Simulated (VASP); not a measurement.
# CdSiTe3 (perovskite type (invented)) (Pm-3m) in VASP: notebook

CdSiTe3 (perovskite type (invented)) is run at these levels: PBEsol; tasks: single point, relaxation of cell and atoms.

Program: VASP 6.6.1. These are calculated values, not measurements. Logs are shortened: lines on timing, memory, paths and dates and some standing lists are left out, and cuts for length are marked.

### 1 The cell of the first run

It takes space group Pm-3m (No. 221, cubic). Conventional cell: a = 5.220 Å, b = 5.220 Å, c = 5.220 Å, α = 90.00°, β = 90.00°, γ = 90.00°. Cd (site symmetry m-3m) has 12 Te at 3.69 Å and 8 Si at 4.52 Å within 4.8 Å. Within 3.4 Å of Si (site symmetry m-3m) lie 6 Te at 2.61 Å. Within 3.4 Å of Te (site symmetry 4/mmm) lie 2 Si at 2.61 Å.

### 2 Single point, PBEsol

INCAR reads:

```
SYSTEM = CdSiTe3
  ALGO = Normal
  EDIFF = 1E-6
  ENCUT = 520
  GGA = PS
  ISIF = 2
  ISMEAR = 0
  LASPH = .TRUE.
  LCHARG = .FALSE.
  LREAL = .FALSE.
  LWAVE = .FALSE.
  NBANDS = 25
  NELM = 80
  PREC = Accurate
  SIGMA = 0.1
```

KPOINTS reads:

```
k-points
0
G
  8 8 8
  0 0 0
```

POSCAR reads:

```
CdSiTe3
1.0
    5.2200000000      0.0000000000      0.0000000000
    0.0000000000      5.2200000000      0.0000000000
    0.0000000000      0.0000000000      5.2200000000
Cd Si Te
1 1 3
Direct
    0.0000000000      0.0000000000      0.0000000000
    0.5000000000      0.5000000000      0.5000000000
    0.5000000000      0.5000000000      0.0000000000
    0.5000000000      0.0000000000      0.5000000000
    0.0000000000      0.5000000000      0.5000000000
```

Potentials or basis: VASP PAW PBE potentials, release 64 (Cd, Si, Te).

Command:

```bash
$ cat potpaw_PBE.64/Cd/POTCAR potpaw_PBE.64/Si/POTCAR potpaw_PBE.64/Te/POTCAR > POTCAR
$ mpirun -np 1 vasp_std > vasp.out
```

OUTCAR:

```text
SYSTEM = CdSiTe3
   EDIFF = 1E-6
   ENCUT = 520
   GGA = PS
   ISIF = 2
   ISMEAR = 0
   LASPH = .TRUE.
   LREAL = .FALSE.
   NELM = 80
   PREC = Accurate

 ion  position               nearest neighbor table
   1  0.000  0.000  0.000-   3 3.69   4 3.69   5 3.69   4 3.69   5 3.69   3 3.69   5 3.69   5 3.69
                             3 3.69   4 3.69   4 3.69   3 3.69
   2  0.500  0.500  0.500-   3 2.61   4 2.61   5 2.61   3 2.61   4 2.61   5 2.61
   3  0.500  0.500  0.000-   2 2.61   2 2.61   1 3.69   1 3.69   1 3.69   1 3.69
   4  0.500  0.000  0.500-   2 2.61   2 2.61   1 3.69   1 3.69   1 3.69   1 3.69
   5  0.000  0.500  0.500-   2 2.61   2 2.61   1 3.69   1 3.69   1 3.69   1 3.69

  LATTYP: Found a simple cubic cell.
 ALAT       =     5.2200000000

  Lattice vectors:

 A1 = (   5.2200000000,   0.0000000000,   0.0000000000)
 A2 = (   0.0000000000,   5.2200000000,   0.0000000000)
 A3 = (   0.0000000000,   0.0000000000,   5.2200000000)

Analysis of symmetry for initial positions (statically):
=====================================================================
 Subroutine PRICEL returns:
 Original cell was already a primitive cell.

 Routine SETGRP: Setting up the symmetry group for a
 simple cubic supercell.

 Subroutine GETGRP returns: Found 48 space group operations
 (whereof 48 operations were pure point group operations)
 out of a pool of 48 trial point group operations.

The static configuration has the point symmetry O_h .

Analysis of symmetry for dynamics (positions and initial velocities):
=====================================================================
 Subroutine PRICEL returns:
 Original cell was already a primitive cell.

 Routine SETGRP: Setting up the symmetry group for a
 simple cubic supercell.

 Subroutine GETGRP returns: Found 48 space group operations
 (whereof 48 operations were pure point group operations)
 out of a pool of 48 trial point group operations.

The dynamic configuration has the point symmetry O_h .

 Subroutine INISYM returns: Found 48 space group operations
 (whereof 48 operations are pure point group operations),
 and found     1 'primitive' translations

----------------------------------------------------------------------------------------

                                     Primitive cell

  volume of cell :     142.2366

[... 88 lines left out ...]
   ISPIN  =      1    spin polarized calculation?
   LNONCOLLINEAR =      F non collinear calculations
   LSORBIT =      F    spin-orbit coupling
   LASPH  =      T    aspherical Exc in radial PAW
   ENCUT  =  520.0 eV  38.22 Ry    6.18 a.u.   9.71  9.71  9.71*2*pi/ulx,y,z
   NELM   =     80;   NELMIN=  2; NELMDL= -5     # of ELM steps
   EDIFF  = 0.1E-05   stopping-criterion for ELM
   LREAL  =      F    real-space projection
   EDIFFG = 0.1E-04   stopping-criterion for IOM
   NSW    =      0    number of steps for IOM
   IBRION =     -1    ionic relax: 0-MD 1-quasi-New 2-CG
   NFREE  =      0    steps in history (QN), initial steepest desc. (CG)
   ISIF   =      2    stress and relaxation
   ISYM   =      2    0-nonsym 1-usesym 2-fastsym
   POTIM  = 0.5000    time-step for ionic-motion
   TEBEG  =    0.0;   TEEND  =   0.0 temperature during run
   PSTRESS=    0.0 pullay stress
   NELECT =      34.0000    total number of electrons
   NUPDOWN=      -1.0000    fix difference up-down
   EMIN   =  10.00;   EMAX   =-10.00  energy-range for DOS
   EFERMI =   0.00;   METHOD = LEGACY
   ISMEAR =     0;   SIGMA  =   0.10  broadening in eV -4-tet -1-fermi 0-gaus
   EFERMI_NEDOS =   21; number of points for ismear=-14 and -15
   IALGO  =     38    algorithm
   IMIX   =      4    mixing-type and parameters
     AMIX     =   0.40;   BMIX     =  1.00
     AMIX_MAG =   1.60;   BMIX_MAG =  1.00
  volume/ion in A,a.u.               =      28.45       191.97
  Fermi-wavevector in a.u.,A,eV,Ry     =   1.016008  1.919977 14.044928  1.032273
  Thomas-Fermi vector in A             =   2.149327
   LORBIT       =      0    0 simple, 1 ext, 2 COOP (PROOUT), +10 PAW based schemes
   GGA     = PS    functional components
   LHFCALC =     F    Hartree Fock is set to
   AEXX    =    0.0000 exact exchange contribution
   IVDW    =     0    specifies the selected vdW correction
   LEPSILON=     F    determine dielectric tensor
   LRPA    =     F    only Hartree local field effects (RPA)
 non-spin polarized calculation
 Gauss-broadening in eV      SIGMA  =   0.10
  energy-cutoff  :      520.00
  volume of cell :      142.24
 maximum number of plane-waves:      3887
 NGX is ok and might be reduce to    40
   NGX = 19   NGY = 19   NGZ = 19

 number of electron      34.0000009 magnetization

 Free energy of the ion-electron system (eV)
  ---------------------------------------------------
  ext. energy  EPLUGINS =         0.00000000
  ---------------------------------------------------
  free energy    TOTEN  =       -15.73532677 eV

  energy without entropy =      -15.71381663  energy(sigma->0) =      -15.72457170

 E-fermi :   5.0544     XC(G=0):  -9.6484

 val. band max:        5.0228742273   @ k =   0.2500   0.2500   0.1250
 cond. band min:       5.0619545898   @ k =   0.5000   0.2500   0.1250
 fundamental gap:      0.0390803625
 Fermi energy:         5.0544032384

 k-point     1 :       0.0000    0.0000    0.0000
  band No.  band energies     occupation
      1      -8.3590      2.00000
      2      -5.1596      2.00000
      3      -5.1596      2.00000
      4      -2.7781      2.00000
      5      -2.7781      2.00000
      6      -2.7781      2.00000
[... 661 lines left out ...]
     24      10.3729      0.00000
     25      12.0224      0.00000

 [... further k-points ...]
[... 5 lines left out ...]
  --------------------------------------------------------------------------------------
  -------------------------------------------------------------------------------------
  Total        0.0877537      0.0877537      0.0877537     -0.0000000     -0.0000000      0.0000000
  in kB        0.9884728      0.9884728      0.9884728     -0.0000000     -0.0000000      0.0000000
  external PRESSURE =       0.9884728 kB  Pullay stress =       0.0000000 kB

 VOLUME and BASIS-vectors are now :
 -----------------------------------------------------------------------------
  energy-cutoff  :      520.00
  volume of cell :      142.24
      direct lattice vectors                 reciprocal lattice vectors
     5.220000000  0.000000000  0.000000000     0.191570881  0.000000000  0.000000000
     0.000000000  5.220000000  0.000000000     0.000000000  0.191570881  0.000000000
     0.000000000  0.000000000  5.220000000     0.000000000  0.000000000  0.191570881

 POSITION                                       TOTAL-FORCE (eV/Angst)
 -----------------------------------------------------------------------------------
      0.00000      0.00000      0.00000         0.000000      0.000000      0.000000
      2.61000      2.61000      2.61000         0.000000      0.000000      0.000000
      2.61000      2.61000      0.00000         0.000000      0.000000      0.000000
      2.61000      0.00000      2.61000         0.000000      0.000000      0.000000
      0.00000      2.61000      2.61000         0.000000      0.000000      0.000000
 -----------------------------------------------------------------------------------
    total drift:                                0.000000     -0.000000     -0.000000

  FREE ENERGIE OF THE ION-ELECTRON SYSTEM (eV)
  ---------------------------------------------------
  free  energy   TOTEN  =       -15.7353267703 eV

  energy  without entropy=      -15.7138166265  energy(sigma->0) =      -15.72457170
```

OSZICAR:

```text
N       E                     dE             d eps       ncg     rms          rms(c)
DAV:   1     0.176228108505E+03    0.17623E+03   -0.14188E+04  1750   0.116E+03
DAV:   2    -0.528658508956E+01   -0.18151E+03   -0.17282E+03  2118   0.234E+02
DAV:   3    -0.159276829035E+02   -0.10641E+02   -0.10482E+02  2176   0.566E+01
DAV:   4    -0.160857151004E+02   -0.15803E+00   -0.15789E+00  2209   0.683E+00
DAV:   5    -0.160890142702E+02   -0.32992E-02   -0.32990E-02  2172   0.938E-01    0.114E+01
DAV:   6    -0.157510911161E+02    0.33792E+00   -0.67538E-01  2014   0.579E+00    0.671E+00
DAV:   7    -0.157372375726E+02    0.13854E-01   -0.99371E-02  2155   0.190E+00    0.218E+00
DAV:   8    -0.157354495622E+02    0.17880E-02   -0.81298E-03  1957   0.582E-01    0.481E-01
DAV:   9    -0.157353472980E+02    0.10226E-03   -0.92844E-04  2179   0.184E-01    0.158E-01
DAV:  10    -0.157353290559E+02    0.18242E-04   -0.67984E-05  1995   0.487E-02    0.351E-02
DAV:  11    -0.157353273370E+02    0.17189E-05   -0.63690E-06  1876   0.149E-02    0.104E-02
DAV:  12    -0.157353267703E+02    0.56674E-06   -0.66250E-07  1002   0.508E-03
   1 F= -.15735327E+02 E0= -.15724572E+02  d E =-.215101E-01
```

stdout:

```text
POSCAR found type information on POSCAR CdSiTe
 POSCAR found :  3 types and       5 ions
 scaLAPACK will be used
 -----------------------------------------------------------------------------
|                                                                             |
|                                                                             |
|     You enforced a specific xc type in the INCAR file but a different       |
|     I HOPE YOU KNOW WHAT YOU ARE DOING!                                     |
|                                                                             |
 -----------------------------------------------------------------------------

 LDA part: xc-table for (Slater+PW92), standard interpolation
 POSCAR, INCAR and KPOINTS ok, starting setup
 FFT: planning ... GRIDC
 FFT: planning ... GRID_SOFT
 FFT: planning ... GRID
 WAVECAR not read
 entering main loop
```

Run time: 92 s. Hardware: 1 thread of Intel Xeon Platinum 8259CL at 2.50GHz (Skylake/Cascade Lake), shared host; peak memory 0.32 GiB.

Results:

| Property | Result |
| --- | --- |
| Free energy | -15.7353 eV |
| Pressure | 0.1 GPa |
| Band gap on the k mesh | zero (bands 17 and 18 overlap by 1.85 eV) |

Caveat: the PAW data sets were made with another functional, which shifts forces and pressure a little; spin-orbit coupling is left out, which moves the levels of the heavy elements.

### 3 Relaxation of cell and atoms, PBEsol

INCAR reads:

```
SYSTEM = CdSiTe3
PREC     = Accurate       ! precision mode
ENCUT    = 600            ! plane-wave cutoff, eV
EDIFF    = 1E-6           ! SCF threshold, eV
ISMEAR   = 0              ! smearing method
SIGMA    = 0.1            ! smearing width, eV
LREAL    = .FALSE.        ! projectors in reciprocal space
LASPH    = .TRUE.         ! aspherical terms in the spheres
NELM     = 100            ! most SCF steps
ALGO     = Normal         ! electronic algorithm
ISIF     = 3              ! what is computed and relaxed
LWAVE    = .FALSE.        ! write WAVECAR
LCHARG   = .FALSE.        ! write CHGCAR
GGA      = PS             ! functional
IBRION   = 2              ! ionic algorithm
NSW      = 100            ! ionic steps
EDIFFG   = -0.005         ! ionic threshold
```

KPOINTS reads:

```
Automatic mesh
0
G
  8 8 8
  0 0 0
```

POSCAR is that of step 2.

Potentials or basis: VASP PAW PBE potentials, release 64 (Cd, Si, Te).

Command:

```bash
$ cat potpaw_PBE.64/Cd/POTCAR potpaw_PBE.64/Si/POTCAR potpaw_PBE.64/Te/POTCAR > POTCAR
$ mpirun -np 1 vasp_std > vasp.out
```

Run time: 2.4 min. Hardware: 1 thread of Intel Xeon Platinum 8259CL at 2.50GHz (Skylake/Cascade Lake), shared host; peak memory 0.36 GiB.

The run converged. Its results:

* Free energy: -15.7352 eV
* Relaxed volume: 28.51 Å³/atom
* Relaxed cell: a = 5.224 Å, b = 5.224 Å, c = 5.224 Å, α = 90.00°, β = 90.00°, γ = 90.00°
* Space group after relaxing (to 0.1 Å): Pm-3m (No. 221)
* Energy gained by relaxing: 0.0 meV/atom
* Ionic steps: 2
* Pressure after relaxing: 0.0 GPa
* Band gap on the k mesh: zero (bands 17 and 18 overlap by 1.84 eV)

Final structure:
```
CELL_PARAMETERS angstrom
5.22366 0.00000 0.00000
0.00000 5.22366 0.00000
0.00000 0.00000 5.22366
ATOMIC_POSITIONS crystal
Cd 0.00000 0.00000 0.00000
Si 0.50000 0.50000 0.50000
Te 0.50000 0.50000 0.00000
Te 0.50000 0.00000 0.50000
Te 0.00000 0.50000 0.50000
```

Levels at points of the mesh, in eV from the Fermi level:
| k point | band 14 | band 15 | band 16 | band 17 | band 18 | band 19 | band 20 | band 21 |
| --- | --- | --- | --- | --- | --- | --- | --- | --- |
| (0.00, 0.00, 0.00) | -0.73 | -0.73 | -0.73 | -0.73 | -0.73 | -0.73 | 3.77 | 3.77 |
| (0.50, 0.00, 0.00) | -2.12 | -1.31 | -0.46 | -0.46 | 0.05 | 0.50 | 3.23 | 3.29 |
| (0.50, 0.50, 0.00) | -1.78 | -1.78 | -0.97 | 0.20 | 1.10 | 1.32 | 1.32 | 2.15 |
| (0.50, 0.50, 0.50) | -0.93 | -0.93 | 1.11 | 1.11 | 1.11 | 1.32 | 1.32 | 1.32 |

Caveat: the PAW data sets were made with another functional, which shifts forces and pressure a little; spin-orbit coupling is left out, which moves the levels of the heavy elements.
